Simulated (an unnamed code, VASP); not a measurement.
**Sn7H9 (Sn wire along [111], 14 atoms a period, H-terminated): VASP beside the unnamed code**

Wanted: the spread between two codes on one cell, functional and k mesh. Of the first pair: The structure shown is the start of the unnamed-code relaxation below; VASP solves that cell, so the two are compared at the walk's first step.

Calculated with the unnamed code; plane waves, with VASP 6.6.1 beside it; PBE.

### 1. The structure

The cell holds 32 atoms: 14 Sn and 18 H. Its edges and angles: a = 14.360 Å, b = 15.530 Å, c = 11.518 Å, α = 90.0°, β = 90.0°, γ = 90.0°. Vacuum lies along a and b. The structure's axis is c.

### 2. The unnamed code: relaxation, PBE

The unnamed code runs on its PAW soft_1 files.

The two programs are compared at the cell with which this relaxation starts, whose forces are those of its first step.

Contents of input.yaml:

```yaml
crystal:
  lattice:
    - [14.36, 0.0, 0.0]
    - [0.0, 15.53, 0.0]
    - [0.0, 0.0, 11.5181378703]
  atoms:
    - { symbol: Sn, position: [0.499999935, 0.499984994, 0.0] }
    - { symbol: Sn, position: [0.499999935, 0.499984994, 0.25] }
    - { symbol: H, position: [0.236768802, 0.465698603, 0.282688573] }
    - { symbol: H, position: [0.336272216, 0.30633777, 0.282688573] }
    - { symbol: H, position: [0.400496521, 0.727918609, 0.282688573] }
    - { symbol: H, position: [0.599503348, 0.727918609, 0.282688573] }
    - { symbol: H, position: [0.663727654, 0.30633777, 0.282688573] }
    - { symbol: H, position: [0.763231067, 0.465698603, 0.282688573] }
    - { symbol: Sn, position: [0.336272216, 0.412578325, 0.333333333] }
    - { symbol: Sn, position: [0.499999935, 0.674798331, 0.333333333] }
    - { symbol: Sn, position: [0.663727654, 0.412578325, 0.333333333] }
    - { symbol: Sn, position: [0.336272216, 0.412578325, 0.583333333] }
    - { symbol: Sn, position: [0.499999935, 0.674798331, 0.583333333] }
    - { symbol: Sn, position: [0.663727654, 0.412578325, 0.583333333] }
    - { symbol: H, position: [0.236768802, 0.64051194, 0.616021906] }
    - { symbol: H, position: [0.499999935, 0.218931101, 0.616021906] }
    - { symbol: H, position: [0.763231067, 0.64051194, 0.616021906] }
    - { symbol: H, position: [0.236768802, 0.359458047, 0.633978094] }
    - { symbol: H, position: [0.499999935, 0.781038887, 0.633978094] }
    - { symbol: H, position: [0.763231067, 0.359458047, 0.633978094] }
    - { symbol: Sn, position: [0.336272216, 0.587391663, 0.666666667] }
    - { symbol: Sn, position: [0.499999935, 0.325171656, 0.666666667] }
    - { symbol: Sn, position: [0.663727654, 0.587391663, 0.666666667] }
    - { symbol: Sn, position: [0.336272216, 0.587391663, 0.916666667] }
    - { symbol: Sn, position: [0.499999935, 0.325171656, 0.916666667] }
    - { symbol: Sn, position: [0.663727654, 0.587391663, 0.916666667] }
    - { symbol: H, position: [0.236768802, 0.534271385, 0.967311427] }
    - { symbol: H, position: [0.336272216, 0.693632218, 0.967311427] }
    - { symbol: H, position: [0.400496521, 0.272051379, 0.967311427] }
    - { symbol: H, position: [0.599503348, 0.272051379, 0.967311427] }
    - { symbol: H, position: [0.663727654, 0.693632218, 0.967311427] }
    - { symbol: H, position: [0.763231067, 0.534271385, 0.967311427] }
kpoints:
  mp_grid: { grid: [1, 1, 7] }
scf:
  occupations: { method: fermi_dirac, width: 0.05 }
hamiltonian:
  xc: pbe
  pseudopotentials: { kind: paw, paw: { folder: soft_1 } }
relax:
  cell: { fix: [a, b, alpha, beta, gamma] }
  max_steps: 45
  f_tol: 0.03
```

On the command line:

```
> dft run input.yaml --threads 4 --pin off --max-ram 16384MiB --backend cpu --events-out ev --progress --plain --runs-dir out
```

Numbers of over 12 decimals in the logs are rounded to 6 here.

Log:

```text
Engine: dft, aarch64-unknown-linux-gnu
Pseudopotentials: kind: paw
Pseudopotential: Sn, paw, valence charge 14, recommended cutoff 420 eV (normal), soft_1/Sn.paw
Pseudopotential: H, paw, valence charge 1, recommended cutoff 420 eV (normal), soft_1/H.paw
Functional definition: PBE
  parameter kappa = 0.804
  parameter beta = 0.066725
  exchange = pbe_x(kappa = kappa, mu = beta*pi^2/3)
  correlation = pbe_c(beta = beta)
Crystal: 32 atoms, lattice volume = 2568.669 Å³
Basis set: ecut = 420 eV, 50243 PW (Γ), exchange–correlation on 192×216×160 points (8 copies of the dense FFT grid, shifted against one another)
Bands: 139, of which v1, the nominal top of the filled ones, is band 107 counted from 1 (106 counted from 0)
Symmetry: 4 space group operations
Space group: P2/m (ITA 10), of the structure as read, at distance tolerance 1.4e-4 Å
k-points: 4 of 7
Non-local potential: Sn, projectors of the file, l = 0: 2, l = 1: 2, l = 2: 2, l = 3: 1
Non-local potential: H, projectors of the file, l = 0: 2, l = 1: 1
PAW form: soft (Blöchl's): semilocal exchange-correlation on the pseudo side does not see the compensation charge
PAW one-centre angular grid: Sn, 590 points (default); XC on 64 Gauss nodes
PAW one-centre angular grid: H, 110 points (default); XC on 64 Gauss nodes
Initial density: superposition of atomic densities (neutral atoms: chi_scale 0, normalization atom)
Initial wavefunctions: pseudopotential atomic-orbital guess
Functional: x = pbe(κ = 0.804, μ = 0.219515), c = pbe(β = 0.066725)
SCF iter   1: F=—  HF=-84622.996566 eV  |F-HF|=—  |Δ(HF+E_count)|=         —  Δρ=2.50e-2  dr2=1.65e1  ethr=3.10e-3  ⟨swp⟩=7.8  Hψ=2714  notcnv=0  defer=16
preconditioner: auto → Resta (q_TF=auto, 1.803 Å⁻¹)  ε∞=1.6  [insulator: Δε(μ)=1.911 eV  Ē_g=8.183 eV  σ=0.050 eV  W_gap=1.00  n_scr=254 (ndim 8)  ℏωp=6.3 eV  f_vac=0.644  D(μ)=0.00/eV (n_scr^D=0)  ε∞_Penn≈1.6  vacuum switching on, ρ_ref=4.9e-3 e/Å³]
SCF iter   2: F=—  HF=-84618.726326 eV  |F-HF|=—  |Δ(HF+E_count)|=    4.27e0  Δρ=8.75e-3  dr2=2.67e0  ethr=3.10e-3  ⟨swp⟩=3.8  Hψ=817  notcnv=0  defer=103
SCF iter   3: F=—  HF=-84618.141807 eV  |F-HF|=—  |Δ(HF+E_count)|=   5.85e-1  Δρ=3.05e-3  dr2=5.67e-1  ethr=1.25e-3  ⟨swp⟩=3.8  Hψ=721  notcnv=0  defer=103
SCF iter   4: F=—  HF=-84618.028877 eV  |F-HF|=—  |Δ(HF+E_count)|=   1.13e-1  Δρ=8.53e-4  dr2=1.94e-2  ethr=2.65e-4  ⟨swp⟩=4.5  Hψ=1100  notcnv=0  defer=103
SCF iter   5: F=—  HF=-84618.032444 eV  |F-HF|=—  |Δ(HF+E_count)|=   3.57e-3  Δρ=2.76e-4  dr2=1.67e-3  ethr=9.07e-6  ⟨swp⟩=2.0  Hψ=551  notcnv=0  defer=103
SCF iter   6: F=—  HF=-84618.033641 eV  |F-HF|=—  |Δ(HF+E_count)|=   1.20e-3  Δρ=7.87e-5  dr2=5.41e-4  ethr=7.78e-7  ⟨swp⟩=2.0  Hψ=881  notcnv=0  defer=103
SCF iter   7: F=—  HF=-84618.033632 eV  |F-HF|=—  |Δ(HF+E_count)|=   8.33e-6  Δρ=2.37e-5  dr2=3.98e-5  ethr=2.53e-7  ⟨swp⟩=2.0  Hψ=861  notcnv=0  defer=103
SCF iter   8: F=—  HF=-84618.033820 eV  |F-HF|=—  |Δ(HF+E_count)|=   1.87e-4  Δρ=8.01e-6  dr2=1.97e-6  ethr=1.86e-8  ⟨swp⟩=2.0  Hψ=704  notcnv=0  defer=103
SCF iter   9: F=—  HF=-84618.033823 eV  |F-HF|=—  |Δ(HF+E_count)|=   3.59e-6  Δρ=2.39e-6  dr2=1.79e-7  ethr=9.22e-10  ⟨swp⟩=3.0  Hψ=999  notcnv=0  defer=103
SCF iter  10: F=-84618.033824 eV  HF=-84618.033824 eV  |F-HF|=2.18e-8  |Δ(HF+E_count)|=   4.68e-7  Δρ=6.97e-7  dr2=1.37e-8  ethr=4.67e-11  ⟨swp⟩=5.0  Hψ=1719  notcnv=0
SCF 1 converged in 10 iterations: F = -84618.033824 eV  dr2 = 1.37e-8
  greatest PAW one-centre occupation: 0.991 electrons in one spin orbital (limit 2), on the Sn atom at site 24 (counted from 0), in its partial waves of l = 2
relax step   1: F+E_penalty+E_count = -84618.03382382 eV  Δ(F+E_penalty+E_count) = +0.000e0 eV  max|allowed force component| = 2.141e-1 eV/Å  Δτ_max = 0.0000 Å  P = -0.380 GPa  Ω = 2568.669 Å³  fix = [a, b, alpha, beta, gamma]  reactions: a -0.419, b -0.421 GPa; alpha -0.000 GPa/rad  (10 SCF iters, dr2 threshold 1.00e-7 eV, accepted)
[...]
relax step   5: F+E_penalty+E_count = -84618.19893325 eV  Δ(F+E_penalty+E_count) = -5.100e-3 eV  max|allowed force component| = 3.122e-3 eV/Å  Δτ_max = 0.0235 Å  P = -0.003 GPa  Ω = 2567.230 Å³  energy of the carried Pulay correction = +1.064e-4 eV  fix = [a, b, alpha, beta, gamma]  reactions: a -0.002, b -0.005 GPa; alpha +0.000 GPa/rad  (9 SCF iters, accepted)
[...]
relax step   6: F+E_penalty+E_count = -84618.19882441 eV  Δ(F+E_penalty+E_count) = +1.088e-4 eV  max|allowed force component| = 3.120e-3 eV/Å  Δτ_max = 0.0000 Å  P = -0.003 GPa  Ω = 2567.230 Å³  fix = [a, b, alpha, beta, gamma]  reactions: a -0.002, b -0.005 GPa; alpha +0.000 GPa/rad  stress off target by 1.85e-3 GPa on what of the cell is left free  SCF on the basis re-selected at this cell (its energy is not comparable with the rows above)  (5 SCF iters)
basis re-selected at this cell: Δ(F+E_penalty+E_count) = +1.088e-4 eV, ΔP = +0.000 GPa vs the last step (what re-selecting the basis moved, of the pressure what is left beyond the Pulay correction that the steps carried, after the strain that the cell walked since its last selection, with what the two solves' SCF thresholds leave and, on support functions, any second-order correction that the steps lacked; it is no m [...]
SCF converged after 5 iterations
Free energy (F): -84618.198824 eV
Harris-Foulkes:  -84618.198824 eV  (|F-HF|=1.16e-10)
Internal energy: -84618.198824 eV  (E = F + TS)
E sigma→0 (E₀):  -84618.198824 eV
Fermi energy:    -1.917304 eV
--- Per-component energies (eV) ---
  E_band       = -3761.936014
  E_kinetic    = 2577.019081
  E_local      = -69370.047469  (includes V_loc(G=0)·N_el)
  E_nonlocal   = 2039.079576
  E_hartree    = 33432.682409
  E_xc         = -1902.588874
  E_vxc        = -1304.801127  (∫ρ·V_xc dr)
  E_paw        = -61198.024032  (= ΣΔE_a)
  E_vpaw       = -4568.537303  (= ΣTr[D̂ρ^β])
  E_aug_tail   = -0.011795  (compensation charges beyond the density's cutoff)
  E_ewald      = 9803.692279
  E_smearing   = -0.000000  (= −TS)
  E_closure    = 0.000000  (closes the sum)
  Σ components = -84618.198824   (vs F -84618.198824, Δ=0.00e0)
--- Forces (eV/Å), atoms counted from 1 ---
  atom   1  Sn     0.00000000     0.00009432    -0.00182285
  atom   2  Sn    -0.00000000    -0.00009432     0.00182285
  atom   3  H      0.00194162     0.00039608     0.00125482
  atom   4  H      0.00135952     0.00138067     0.00114022
  atom   5  H      0.00065090    -0.00178928     0.00106012
  atom   6  H     -0.00065090    -0.00178928     0.00106012
  atom   7  H     -0.00135952     0.00138067     0.00114022
  atom   8  H     -0.00194162     0.00039608     0.00125482
  atom   9  Sn    -0.00106432    -0.00053178    -0.00002498
  atom  10  Sn    -0.00000000     0.00125013    -0.00002554
  atom  11  Sn     0.00106432    -0.00053178    -0.00002498
  atom  12  Sn     0.00076166     0.00034909    -0.00103166
  atom  13  Sn     0.00000000    -0.00131324    -0.00081123
  atom  14  Sn    -0.00076166     0.00034909    -0.00103166
  atom  15  H      0.00157992    -0.00112551     0.00306673
  atom  16  H     -0.00000000     0.00211739     0.00311951
  atom  17  H     -0.00157992    -0.00112551     0.00306673
  atom  18  H      0.00157992     0.00112551    -0.00306673
  atom  19  H      0.00000000    -0.00211739    -0.00311951
  atom  20  H     -0.00157992     0.00112551    -0.00306673
  atom  21  Sn     0.00076166    -0.00034909     0.00103166
  atom  22  Sn    -0.00000000     0.00131324     0.00081123
  atom  23  Sn    -0.00076166    -0.00034909     0.00103166
  atom  24  Sn    -0.00106432     0.00053178     0.00002498
  atom  25  Sn     0.00000000    -0.00125013     0.00002554
  atom  26  Sn     0.00106432     0.00053178     0.00002498
  atom  27  H      0.00194162    -0.00039608    -0.00125482
  atom  28  H      0.00135952    -0.00138067    -0.00114022
  atom  29  H      0.00065090     0.00178928    -0.00106012
  atom  30  H     -0.00065090     0.00178928    -0.00106012
  atom  31  H     -0.00135952    -0.00138067    -0.00114022
  atom  32  H     -0.00194162    -0.00039608    -0.00125482
  max |Σ_I F_I| component: 6.51e-19 eV/Å
--- Stress (GPa, compression-positive) ---
       -0.001824       0.000000       0.000000
        0.000000      -0.004561      -0.000040
        0.000000      -0.000040      -0.001845
  P = ⅓ Tr σ = -0.0027 GPa (-0.027 kbar)
--- Relaxed structure (5 steps of the walk, 3 accepted, 1 SCFs on fresh bases) ---
  F+E_penalty+E_count = -84618.19882441 eV   max|allowed force component| = 3.120e-3 eV/Å   (the final SCF, on the basis selected at the relaxed cell)
  cell:  # Å, volume = 2567.2297 Å³
    - [14.36, 0, 0]
    - [0, 15.53, 0]
    - [0, 0, 11.511683]
  atoms:
    - { symbol: Sn, position: [0.5, 0.499976, 0.000986434] }
    - { symbol: Sn, position: [0.5, 0.499994, 0.249014] }
    - { symbol: H, position: [0.240545, 0.464777, 0.284621] }
    - { symbol: H, position: [0.337324, 0.309815, 0.284599] }
    - { symbol: H, position: [0.403232, 0.725359, 0.284578] }
    - { symbol: H, position: [0.596768, 0.725359, 0.284578] }
    - { symbol: H, position: [0.662676, 0.309815, 0.284599] }
    - { symbol: H, position: [0.759455, 0.464777, 0.284621] }
    - { symbol: Sn, position: [0.340150, 0.414642, 0.335973] }
    - { symbol: Sn, position: [0.5, 0.670686, 0.335948] }
    - { symbol: Sn, position: [0.659850, 0.414642, 0.335973] }
    - { symbol: Sn, position: [0.340064, 0.414582, 0.582058] }
    - { symbol: Sn, position: [0.5, 0.670823, 0.582033] }
    - { symbol: Sn, position: [0.659936, 0.414582, 0.582058] }
    - { symbol: H, position: [0.241179, 0.638136, 0.617571] }
    - { symbol: H, position: [0.5, 0.223591, 0.617569] }
    - { symbol: H, position: [0.758821, 0.638136, 0.617571] }
    - { symbol: H, position: [0.241179, 0.361834, 0.632429] }
    - { symbol: H, position: [0.5, 0.776379, 0.632431] }
    - { symbol: H, position: [0.758821, 0.361834, 0.632429] }
    - { symbol: Sn, position: [0.340064, 0.585388, 0.667942] }
    - { symbol: Sn, position: [0.5, 0.329147, 0.667967] }
    - { symbol: Sn, position: [0.659936, 0.585388, 0.667942] }
    - { symbol: Sn, position: [0.340150, 0.585328, 0.914027] }
    - { symbol: Sn, position: [0.5, 0.329284, 0.914052] }
    - { symbol: Sn, position: [0.659850, 0.585328, 0.914027] }
    - { symbol: H, position: [0.240545, 0.535193, 0.965379] }
    - { symbol: H, position: [0.337324, 0.690155, 0.965401] }
    - { symbol: H, position: [0.403232, 0.274611, 0.965422] }
    - { symbol: H, position: [0.596768, 0.274611, 0.965422] }
    - { symbol: H, position: [0.662676, 0.690155, 0.965401] }
    - { symbol: H, position: [0.759455, 0.535193, 0.965379] }
```

Wall time 2.5 min (4 threads of Arm Neoverse V2, shared host); peak memory 5.6 GiB.

### 3. VASP: single point, PBE, start cell, pair 1

The same cell, functional, mesh and smearing now go to VASP, with its own data sets.

Lines of VASP's logs that name or quote its potential files are left out.

Contents of INCAR:

```
SYSTEM = Sn7H9
PREC = Accurate
ENCUT = 400
EDIFF = 1E-06
NELM = 120
ISMEAR = -1
SIGMA = 0.05
LREAL = Auto
ALGO = Normal
GGA = PE
NBANDS = 132
LORBIT = 11
LWAVE = .FALSE.
LCHARG = .FALSE.
ISIF = 2
LASPH = .TRUE.
GGA_COMPAT = .FALSE.
EFERMI = MIDGAP
KPAR = 4
```

Contents of POSCAR:

```
Sn7H9
1.0
   14.3600000000      0.0000000000      0.0000000000
    0.0000000000     15.5300000000      0.0000000000
    0.0000000000      0.0000000000     11.5181380000
Sn H
14 18
Direct
    0.5000000000      0.4999849968      0.0000000000
    0.5000000000      0.4999849968      0.2499999566
    0.3362722841      0.4125783001      0.3333333044
    0.5000000000      0.6747983258      0.3333333044
    0.6637277159      0.4125783001      0.3333333044
    0.3362722841      0.4125783001      0.5833333478
    0.5000000000      0.6747983258      0.5833333478
    0.6637277159      0.4125783001      0.5833333478
    0.3362722841      0.5873916935      0.6666666956
    0.5000000000      0.3251716677      0.6666666956
    0.6637277159      0.5873916935      0.6666666956
    0.3362722841      0.5873916935      0.9166666522
    0.5000000000      0.3251716677      0.9166666522
    0.6637277159      0.5873916935      0.9166666522
    0.2367688719      0.4656985834      0.2826885734
    0.3362722841      0.3063377978      0.2826885734
    0.4004965877      0.7279186091      0.2826885734
    0.5995034123      0.7279186091      0.2826885734
    0.6637277159      0.3063377978      0.2826885734
    0.7632311281      0.4656985834      0.2826885734
    0.2367688719      0.6405119124      0.6160218778
    0.5000000000      0.2189311011      0.6160218778
    0.7632311281      0.6405119124      0.6160218778
    0.2367688719      0.3594580167      0.6339780787
    0.5000000000      0.7810388925      0.6339780787
    0.7632311281      0.3594580167      0.6339780787
    0.2367688719      0.5342714102      0.9673113831
    0.3362722841      0.6936321958      0.9673113831
    0.4004965877      0.2720513844      0.9673113831
    0.5995034123      0.2720513844      0.9673113831
    0.6637277159      0.6936321958      0.9673113831
    0.7632311281      0.5342714102      0.9673113831
```

Contents of KPOINTS:

```
Automatic mesh
0
Gamma
1 1 7
0 0 0
```

The projector-augmented-wave data sets are Sn_d and H (PBE family, release 64).

On the command line:

```
> mpirun -np 4 vasp_std
```

Log:

```text
[banner, memory and clock lines left out]
running    4 mpi-ranks, on    1 nodes
[...]
LDA part: xc-table for (Slater+PW92), standard interpolation
 POSCAR, INCAR and KPOINTS ok, starting setup
[...]
entering main loop
       N       E                     dE             d eps       ncg     rms          rms(c)
DAV:   1     0.148361796800E+04    0.14836E+04   -0.85841E+04  1368   0.110E+03
DAV:   2     0.338346561077E+02   -0.14498E+04   -0.14307E+04  1232   0.299E+02
DAV:   3    -0.106525874191E+03   -0.14036E+03   -0.13981E+03  1256   0.123E+02
DAV:   4    -0.111993777724E+03   -0.54679E+01   -0.54568E+01  1200   0.276E+01
[...]
DAV:  22    -0.107039582597E+03   -0.87258E-05   -0.62906E-07   832   0.226E-03    0.448E-04
DAV:  23    -0.107039585043E+03   -0.24459E-05   -0.22622E-07   744   0.167E-03    0.185E-04
DAV:  24    -0.107039585470E+03   -0.42685E-06   -0.68443E-08   808   0.117E-03
   1 F= -.10703959E+03 E0= -.10703959E+03  d E =-.100592E-08
```

Parts of OUTCAR (step 3):

```text
  Total       -8.0538506     -8.0908280     -6.0275071      0.0000000      0.0012347      0.0000000
  in kB       -5.0234950     -5.0465593     -3.7595870      0.0000000      0.0007701      0.0000000
  external PRESSURE =      -4.6098804 kB  Pullay stress =       0.0000000 kB

 POSITION                                       TOTAL-FORCE (eV/Angst)
 -----------------------------------------------------------------------------------
      7.18000      7.76477      0.00000        -0.000000      0.000339     -0.037799
      7.18000      7.76477      2.87953        -0.000000     -0.000339      0.037799
      4.82887      6.40734      3.83938         0.089680      0.052425      0.115090
      7.18000     10.47962      3.83938        -0.000000     -0.101739      0.116443
      9.53113      6.40734      3.83938        -0.089680      0.052425      0.115090
      4.82887      6.40734      6.71891         0.112052      0.062496     -0.107354
      7.18000     10.47962      6.71891        -0.000000     -0.127780     -0.107442
      9.53113      6.40734      6.71891        -0.112052      0.062496     -0.107354
      4.82887      9.12219      7.67876         0.112052     -0.062496      0.107354
      7.18000      5.04992      7.67876        -0.000000      0.127780      0.107442
      9.53113      9.12219      7.67876        -0.112052     -0.062496      0.107354
      4.82887      9.12219     10.55829         0.089680     -0.052425     -0.115090
      7.18000      5.04992     10.55829        -0.000000      0.101739     -0.116443
      9.53113      9.12219     10.55829        -0.089680     -0.052425     -0.115090
[...]
-----------------------------------------------------------------------------------
    total drift:                                0.000000      0.000108     -0.001681

  FREE ENERGIE OF THE ION-ELECTRON SYSTEM (eV)
  ---------------------------------------------------
  free  energy   TOTEN  =      -107.0395854699 eV

  energy  without entropy=     -107.0395854689  energy(sigma->0) =     -107.03958547

[... 3 further parts left out ...]
[key lines of the parts left out:]
E-fermi :  -2.3506
```

### 4. Differences

Known differences besides the potentials themselves: the cutoff is 420 eV in the unnamed code and 400 eV in VASP (PREC = Accurate, projectors in real space). Total energies have different zeros and are not compared.

Forces on 10 of the 32 atoms, those with the largest forces and the largest differences (eV/Å; atoms numbered as in POSCAR):

```csv
atom,"unnamed code x, y, z","VASP x, y, z"
Sn4,"0.000, -0.115, 0.125","0.000, -0.102, 0.116"
Sn5,"-0.100, 0.058, 0.124","-0.090, 0.052, 0.115"
Sn13,"0.000, 0.115, -0.125","0.000, 0.102, -0.116"
H15,"0.160, -0.152, 0.029","0.171, -0.157, 0.034"
H17,"0.211, -0.063, 0.029","0.221, -0.070, 0.033"
H18,"-0.211, -0.063, 0.029","-0.221, -0.070, 0.033"
H20,"-0.160, -0.152, 0.029","-0.171, -0.157, 0.034"
H27,"0.160, 0.152, -0.029","0.171, 0.157, -0.034"
H29,"0.211, 0.063, -0.029","0.221, 0.070, -0.033"
H32,"-0.160, 0.152, -0.029","-0.171, 0.157, -0.034"
```

The forces differ by 7.5 meV/Å r.m.s., which is 7.0 % of the r.m.s. force of 0.106 eV/Å (both taken over all components).

### 5. The unnamed code: relaxation, PBE

This run makes the geometry at which the two programs are then compared.

The structure compared here is the end of the unnamed-code relaxation.

This is the run of step 2 again, met here at its other cell.

(Part 1 of 2 ends here.)

[Lines on the potential files, build, host, timing and source positions are cut from VASP's logs without a mark.]

[Logs are printed without paths, hosts, clocks, repeated set-up lines and the standing remarks that a program may print on its own settings, such as how far it seeks lower states.]

[Hosts, paths, dates, database ids (printed as entryN), source tags and the programs' standing remarks are cut or masked in the printed files.]

[VASP runs that did not converge can be left out without a line of their own.]
